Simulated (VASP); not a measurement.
Given:

```yaml
crystal:
  lattice:
    - [4.23197, -2.29326, 0.01087]
    - [4.23197, 2.29326, 0.01087]
    - [2.97959, 0.00000, 3.78031]
  atoms:
    - { symbol: Bi, position: [0.23411, 0.23411, 0.23411] }
    - { symbol: Bi, position: [0.76589, 0.76589, 0.76589] }
```

These are PBE GGA, VASP's PBE PAW potentials (set 64) (plane waves; VASP) values and carry that method's errors. Numerical set-up: 480 eV cut-off, 10×10×10 Γ-centred mesh, first-order Methfessel-Paxton smearing of 0.10 eV, potentials Bi_d.

Each row applies one change to this cell, which was relaxed at other settings and keeps the small stress of the first row; at a fixed cut-off the stress holds a Pulay part, so it need not integrate to ΔE exactly. Stress is in GPa, positive when the cell is compressed.

```csv
change,ΔE (meV/atom),σxx,σyy,σzz,"largest shear component, with its sign (GPa)",largest force (eV/Å)
none,0.0,0.14,0.09,0.09,0.02,0.001
atom 1 (Bi) moved by 0.025 Å along z,0.3,0.24,-0.12,0.00,-0.27,0.052
isotropic strain of -1.5 %,12.1,2.14,2.41,2.38,-0.09,0.207
biaxial strain of -0.5 % in the xz plane with the ions relaxed,0.8,0.48,0.33,0.50,-0.08,0.008
isotropic strain of +1.0 % with the ions relaxed,?,?,?,?,?,?
isotropic strain of +3.0 % with the ions relaxed,24.3,-1.56,-2.67,-2.55,0.37,0.004
isotropic strain of +4.0 % with the ions relaxed,?,?,?,?,?,?
biaxial strain of -0.5 % in the yz plane,0.9,0.41,0.69,0.62,0.09,0.042
```

Task: Complete the blanks.

Result: 
- isotropic strain of +1.0 % with the ions relaxed, ΔE (meV/atom): 2.3
- isotropic strain of +1.0 % with the ions relaxed, σxx: -0.56
- isotropic strain of +1.0 % with the ions relaxed, σyy: -0.97
- isotropic strain of +1.0 % with the ions relaxed, σzz: -0.93
- isotropic strain of +1.0 % with the ions relaxed, largest shear component, with its sign (GPa): 0.14
- isotropic strain of +1.0 % with the ions relaxed, largest force (eV/Å): 0.000
- isotropic strain of +4.0 % with the ions relaxed, ΔE (meV/atom): 42.7
- isotropic strain of +4.0 % with the ions relaxed, σxx: -1.89
- isotropic strain of +4.0 % with the ions relaxed, σyy: -3.34
- isotropic strain of +4.0 % with the ions relaxed, σzz: -3.18
- isotropic strain of +4.0 % with the ions relaxed, largest shear component, with its sign (GPa): 0.48
- isotropic strain of +4.0 % with the ions relaxed, largest force (eV/Å): 0.001

Failed runs are left out, and for metals the shear rows, which the mesh's noise covers.

The compound is Bi in the a7 structure.
